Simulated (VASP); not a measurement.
# Sr2TiCuO6 (I4/m) in VASP: single point with r2SCAN

Aim: the single point of Sr2TiCuO6 with r2SCAN.

Program: VASP 6.6.1. These are calculated values, not measurements. Logs are shortened: lines on timing, memory, paths and dates and some standing lists are left out, and cuts for length are marked.

### Step 1. The crystal as given

It takes space group I4/m (No. 87, tetragonal). The conventional cell has a = 5.402 Å, b = 5.402 Å, c = 8.374 Å, α = 90.00°, β = 90.00°, γ = 90.00°. Around Sr (site symmetry -4) lie 12 O at 2.65 to 3.04 Å. Cu (site symmetry 4/m) has 4 O at 1.94 Å as nearest neighbours. O (site symmetry 4) has 1 Ti at 1.88 Å as nearest neighbours. Around O (site symmetry m) lie 1 Ti at 1.92 Å and 1 Cu at 1.94 Å. Around Ti (site symmetry 4/m) lie 6 O at 1.88 to 1.92 Å.

The cell was built by a generator and needn't be a form met in nature.

### Step 2. Single point, r2SCAN

The input, POSCAR:

```
Sr2TiCuO6
1.0
    0.0000000000      5.4019210000      0.0000000000
    5.4019210000      0.0000000000      0.0000000000
    2.7009610000      2.7009610000     -4.1867630000
Sr Cu O Ti
2 1 6 1
Direct
    0.7500000000      0.2500000000      0.5000000000
    0.2500000000      0.7500000000      0.5000000000
    0.0000000000      0.0000000000      0.0000000000
    0.2760000000      0.2760000000      0.4480000000
    0.7240000000      0.7240000000      0.5520000000
    0.2130000000      0.2890000000      0.0000000000
    0.2890000000      0.7870000000      0.0000000000
    0.7870000000      0.7110000000      0.0000000000
    0.7110000000      0.2130000000      0.0000000000
    0.5000000000      0.5000000000      0.0000000000
```

The input, INCAR.step1:

```
  PREC = Accurate
  ENCUT = 520
  ISMEAR = -1
  SIGMA = 0.0237
  LREAL = F
  LASPH = T
  NELM = 100
  NBANDS = 50
  GGA = PE
  ALGO = Normal
  EDIFF = 1E-4
  LWAVE = T
  LCHARG = F
```

The input, INCAR.step2:

```
  PREC = Accurate
  ENCUT = 520
  EDIFF = 1E-6
  ISMEAR = -1
  SIGMA = 0.0237
  LREAL = F
  LASPH = T
  NELM = 100
  ALGO = Normal
  ISIF = 2
  LWAVE = F
  LCHARG = T
  METAGGA = R2SCAN
  LMIXTAU = T
  LELF = T
  LVHAR = T
  NBANDS = 50
  ISTART = 1
```

The input, KPOINTS:

```
regular mesh
0
Gamma
  6 6 6
```

Potentials or basis: VASP PAW PBE potentials, release 64 (Sr_sv, Cu, O, Ti_sv).

Started as:

```bash
$ cat potpaw_PBE.64/Sr_sv/POTCAR potpaw_PBE.64/Cu/POTCAR potpaw_PBE.64/O/POTCAR potpaw_PBE.64/Ti_sv/POTCAR > POTCAR
$ cp INCAR.step1 INCAR
$ mpirun -np 1 vasp_std > vasp.out
$ cp INCAR.step2 INCAR
$ mpirun -np 1 vasp_std > vasp.out
```

OUTCAR:

```text
PREC = Accurate
   ENCUT = 520
   EDIFF = 1E-6
   ISMEAR = -1
   LREAL = F
   LASPH = T
   NELM = 100
   ISIF = 2
   METAGGA = R2SCAN
   ISTART = 1

 ion  position               nearest neighbor table
   1  0.750  0.250  0.500-   7 2.65   6 2.65   8 2.65   9 2.65   4 2.71   5 2.71   5 2.71   4 2.71
                             7 3.04   8 3.04   6 3.04   9 3.04  10 3.42  10 3.42   3 3.42   3 3.42
   2  0.250  0.750  0.500-   9 2.65   8 2.65   6 2.65   7 2.65   4 2.71   5 2.71   5 2.71   4 2.71
                             9 3.04   6 3.04   8 3.04   7 3.04   3 3.42  10 3.42  10 3.42   3 3.42
   3  0.000  0.000  0.000-   6 1.94   7 1.94   8 1.94   9 1.94   5 2.31   4 2.31   1 3.42   2 3.42
                             1 3.42   2 3.42   2 3.42   1 3.42   2 3.42   1 3.42
   4  0.276  0.276  0.448-  10 1.88   3 2.31   2 2.71   1 2.71   2 2.71   1 2.71
   5  0.724  0.724  0.552-  10 1.88   3 2.31   2 2.71   1 2.71   1 2.71   2 2.71
   6  0.213  0.289  0.000-  10 1.92   3 1.94   1 2.65   2 2.65   2 3.04   1 3.04
   7  0.289  0.787  0.000-  10 1.92   3 1.94   1 2.65   2 2.65   1 3.04   2 3.04
   8  0.787  0.711  0.000-  10 1.92   3 1.94   2 2.65   1 2.65   1 3.04   2 3.04
   9  0.711  0.213  0.000-  10 1.92   3 1.94   2 2.65   1 2.65   2 3.04   1 3.04
  10  0.500  0.500  0.000-   4 1.88   5 1.88   6 1.92   7 1.92   8 1.92   9 1.92   2 3.42   1 3.42
                             2 3.42   1 3.42   1 3.42   2 3.42   1 3.42   2 3.42

  LATTYP: Found a body centered tetragonal cell.
 ALAT       =     5.4019210000
 C/A-ratio  =     1.5501015287

  Lattice vectors:

 A1 = (  -2.7009610000,   2.7009600000,   4.1867630000)
 A2 = (   2.7009600000,  -2.7009610000,   4.1867630000)
 A3 = (   2.7009610000,   2.7009610000,  -4.1867630000)

Analysis of symmetry for initial positions (statically):
=====================================================================
 Subroutine PRICEL returns:
 Original cell was already a primitive cell.

 Routine SETGRP: Setting up the symmetry group for a
 body centered tetragonal supercell.

 Subroutine GETGRP returns: Found  8 space group operations
 (whereof  8 operations were pure point group operations)
 out of a pool of 16 trial point group operations.

The static configuration has the point symmetry C_4h.

Analysis of symmetry for dynamics (positions and initial velocities):
=====================================================================
 Subroutine PRICEL returns:
 Original cell was already a primitive cell.

 Routine SETGRP: Setting up the symmetry group for a
 body centered tetragonal supercell.

 Subroutine GETGRP returns: Found  8 space group operations
 (whereof  8 operations were pure point group operations)
 out of a pool of 16 trial point group operations.

The dynamic configuration has the point symmetry C_4h.

 Subroutine INISYM returns: Found  8 space group operations
 (whereof  8 operations are pure point group operations),
 and found     1 'primitive' translations

----------------------------------------------------------------------------------------

                                     Primitive cell

  volume of cell :     122.1729

  direct lattice vectors                    reciprocal lattice vectors
     0.000000000  5.401921000  0.000000000     0.000000000  0.185119331  0.119424026
     5.401921000  0.000000000  0.000000000     0.185119331  0.000000000  0.119424026
     2.700961000  2.700961000 -4.186763000     0.000000000  0.000000000 -0.238848007

  length of vectors
     5.401921000  5.401921000  5.667394910     0.220298126  0.220298126  0.238848007

  position of ions in fractional coordinates (direct lattice)
     0.750000000  0.250000000  0.500000000
     0.250000000  0.750000000  0.500000000
     0.000000000  0.000000000  0.000000000
     0.276000000  0.276000000  0.448000000
     0.724000000  0.724000000  0.552000000
     0.213000000  0.289000000  0.000000000
     0.289000000  0.787000000  0.000000000
     0.787000000  0.711000000  0.000000000
     0.711000000  0.213000000  0.000000000
     0.500000000  0.500000000  0.000000000

  ion indices of the primitive-cell ions
   primitive index   ion index
                 1           1
                 2           2
                 3           3
                 4           4
                 5           5
                 6           6
                 7           7
                 8           8
                 9           9
                10          10

----------------------------------------------------------------------------------------

 KPOINTS: regular mesh

Automatic generation of k-mesh.
 Grid dimensions read from file:
 generate k-points for:    6    6    6

 Generating k-lattice:

  Cartesian coordinates                     Fractional coordinates (reciprocal lattice)
     0.000000000  0.030853222  0.019904004     0.166666667  0.000000000  0.000000000
     0.030853222  0.000000000  0.019904004     0.000000000  0.166666667  0.000000000
     0.000000000  0.000000000 -0.039808001     0.000000000  0.000000000  0.166666667

  Length of vectors
     0.036716354  0.036716354  0.039808001

  Shift w.r.t. Gamma in fractional coordinates (k-lattice)
     0.000000000  0.000000000  0.000000000

 Subroutine IBZKPT returns following result:
 ===========================================

 Found     36 irreducible k-points:

 Following reciprocal coordinates:
            Coordinates               Weight
  0.000000  0.000000  0.000000      1.000000
  0.166667  0.000000  0.000000      8.000000
  0.333333  0.000000  0.000000      8.000000
  0.500000  0.000000  0.000000      4.000000
  0.166667  0.166667  0.000000      8.000000
  0.333333  0.166667  0.000000      8.000000
[... 16 lines left out ...]
  0.333333  0.333333  0.166667      8.000000
  0.500000  0.333333  0.166667      8.000000
 [... further k-points ...]
   k-points           NKPTS =     36   k-points in BZ     NKDIM =     36   number of bands    NBANDS=     50
   number of dos      NEDOS =    301   number of ions     NIONS =     10
   total plane-waves  NPLWV =  67200
   dimension x,y,z NGX =    40 NGY =   40 NGZ =   42
   dimension x,y,z NGXF=    80 NGYF=   80 NGZF=   84
   ions per type =               2   1   6   1
   NGX,Y,Z   is equivalent  to a cutoff of  12.31, 12.31, 12.32 a.u.
   NGXF,Y,Z  is equivalent  to a cutoff of  24.62, 24.62, 24.64 a.u.
 SYSTEM =  unknown system
   PREC   = accura    normal or accurate (medium, high low for compatibility)
   ISTART =      1    job   : 0-new  1-cont  2-samecut
   ICHARG =      0    charge: 1-file 2-atom 10-const
   ISPIN  =      1    spin polarized calculation?
   LNONCOLLINEAR =      F non collinear calculations
   LSORBIT =      F    spin-orbit coupling
   LASPH  =      T    aspherical Exc in radial PAW
   ENCUT  =  520.0 eV  38.22 Ry    6.18 a.u.  10.04 10.04 10.54*2*pi/ulx,y,z
   NELM   =    100;   NELMIN=  2; NELMDL=  0     # of ELM steps
   EDIFF  = 0.1E-05   stopping-criterion for ELM
   LREAL  =      F    real-space projection
   EDIFFG = 0.1E-04   stopping-criterion for IOM
   NSW    =      0    number of steps for IOM
   IBRION =     -1    ionic relax: 0-MD 1-quasi-New 2-CG
   NFREE  =      0    steps in history (QN), initial steepest desc. (CG)
   ISIF   =      2    stress and relaxation
   ISYM   =      2    0-nonsym 1-usesym 2-fastsym
   POTIM  = 0.5000    time-step for ionic-motion
   TEBEG  =    0.0;   TEEND  =   0.0 temperature during run
   PSTRESS=    0.0 pullay stress
   NELECT =      79.0000    total number of electrons
   NUPDOWN=      -1.0000    fix difference up-down
   EMIN   =  10.00;   EMAX   =-10.00  energy-range for DOS
   EFERMI =   0.00;   METHOD = LEGACY
   ISMEAR =    -1;   SIGMA  =   0.02  broadening in eV -4-tet -1-fermi 0-gaus
   EFERMI_NEDOS =   21; number of points for ismear=-14 and -15
   IALGO  =     38    algorithm
   IMIX   =      4    mixing-type and parameters
     AMIX     =   0.40;   BMIX     =  1.00
     AMIX_MAG =   1.60;   BMIX_MAG =  1.00
  volume/ion in A,a.u.               =      12.22        82.45
  Fermi-wavevector in a.u.,A,eV,Ry     =   1.415660  2.675209 27.267338  2.004093
  Thomas-Fermi vector in A             =   2.537075
   LORBIT       =      0    0 simple, 1 ext, 2 COOP (PROOUT), +10 PAW based schemes
   METAGGA = R2SCAN    functional components
   LHFCALC =     F    Hartree Fock is set to
   AEXX    =    0.0000 exact exchange contribution
   IVDW    =     0    specifies the selected vdW correction
   LEPSILON=     F    determine dielectric tensor
   LRPA    =     F    only Hartree local field effects (RPA)
 non-spin polarized calculation
  energy-cutoff  :      520.00
  volume of cell :      122.17
 maximum number of plane-waves:      3327
   NGX = 21   NGY = 21   NGZ = 21

 number of electron      78.9999989 magnetization

 Free energy of the ion-electron system (eV)
  ---------------------------------------------------
  ext. energy  EPLUGINS =         0.00000000
  ---------------------------------------------------
  free energy    TOTEN  =      -113.79357364 eV

  energy without entropy =     -113.78428036  energy(sigma->0) =     -113.78892700

 E-fermi :   2.7342     XC(G=0): -11.6958

 val. band max:        2.7114863084   @ k =  -0.3333   0.3333   0.0000
 cond. band min:       2.7345324764   @ k =   0.0000   0.0000   0.5000
 fundamental gap:      0.0230461679
 Fermi energy:         2.7341834357

 k-point     1 :       0.0000    0.0000    0.0000
  band No.  band energies     occupation
      1     -55.3885      2.00000
      2     -30.7189      2.00000
      3     -30.6978      2.00000
      4     -30.6937      2.00000
      5     -30.6937      2.00000
      6     -30.6367      2.00000
[... 42 lines left out ...]
     49      10.6248      0.00000
     50      10.7698      0.00000
[... 1217 lines left out ...]
     49      11.9140      0.00000
     50      11.9471      0.00000

 [... further k-points ...]

------------------------ aborting loop because EDIFF is reached ----------------------------------------

  FORCE on cell =-STRESS in cart. coord.  units (eV):
  Direction    XX          YY          ZZ          XY          YZ          ZX
  --------------------------------------------------------------------------------------
  -------------------------------------------------------------------------------------
  Total       -2.0394814     -2.0394814     -0.7424421      0.0000070      0.0000001      0.0000001
  in kB      -26.7457945    -26.7457945     -9.7363979      0.0000918      0.0000012      0.0000012
  external PRESSURE =     -21.0759956 kB  Pullay stress =       0.0000000 kB

 VOLUME and BASIS-vectors are now :
 -----------------------------------------------------------------------------
  energy-cutoff  :      520.00
  volume of cell :      122.17
      direct lattice vectors                 reciprocal lattice vectors
     0.000000000  5.401921000  0.000000000     0.000000000  0.185119331  0.119424026
     5.401921000  0.000000000  0.000000000     0.185119331  0.000000000  0.119424026
     2.700961000  2.700961000 -4.186763000     0.000000000  0.000000000 -0.238848007

 POSITION                                       TOTAL-FORCE (eV/Angst)
 -----------------------------------------------------------------------------------
      2.70096      5.40192     -2.09338        -0.000000     -0.000000     -0.000000
      5.40192      2.70096     -2.09338        -0.000000     -0.000000     -0.000000
      0.00000      0.00000      0.00000        -0.000000     -0.000000     -0.000000
      2.70096      2.70096     -1.87567         0.000000      0.000000     -1.774304
      5.40192      5.40192     -2.31109        -0.000000     -0.000000      1.774304
      1.56116      1.15061      0.00000        -1.125018     -1.159134     -0.000000
      4.25131      1.56116      0.00000         1.159134     -1.125018     -0.000000
      3.84077      4.25131      0.00000         1.125018      1.159134     -0.000000
      1.15061      3.84077      0.00000        -1.159134      1.125018     -0.000000
      2.70096      2.70096      0.00000        -0.000000     -0.000000     -0.000000
 -----------------------------------------------------------------------------------
    total drift:                                0.000000      0.000000     -0.000000

  FREE ENERGIE OF THE ION-ELECTRON SYSTEM (eV)
  ---------------------------------------------------
  free  energy   TOTEN  =      -113.7935736407 eV

  energy  without entropy=     -113.7842803604  energy(sigma->0) =     -113.78892700
```

It took 11 min on 1 thread of AMD EPYC 9R45 (Zen 5), shared host; peak memory 0.39 GiB.

What came out:

```
Free energy            : -113.7936 eV
Pressure               : -2.1 GPa
Largest force          : 1.774 eV/Å
Band gap on the k mesh : none (metal or under the smearing width)
```

Forces on the atoms (eV/Å):
```
Sr   0.000  0.000  0.000
Sr   0.000  0.000  0.000
Cu   0.000  0.000  0.000
O    0.000  0.000 -1.774
O    0.000  0.000  1.774
O   -1.125 -1.159  0.000
O    1.159 -1.125  0.000
O    1.125  1.159  0.000
O   -1.159  1.125  0.000
Ti   0.000  0.000  0.000
```

Levels at points of the mesh, in eV from the Fermi level:
```
           k point  band 38  band 39  band 40  band 41  band 42  band 43
(0.00, 0.00, 0.00)    -0.20    -0.12     0.03     0.03     4.30     4.39
(0.50, 0.00, 0.00)    -0.47    -0.33     0.35     1.12     4.34     4.42
(0.50, 0.50, 0.00)    -0.53    -0.51    -0.04     0.35     4.27     4.57
(0.00, 0.00, 0.50)    -0.45    -0.45    -0.30     0.00     4.25     4.80
```

Caveat: the PAW data sets were made with another functional, which shifts forces and pressure a little; an odd number of electrons without spin polarisation forces a metal; a magnetic or distorted state may lie lower; the run has no spin polarisation; semilocal functionals often make such compounds metallic where correlation or magnetic order opens a gap, which also shifts bond lengths.
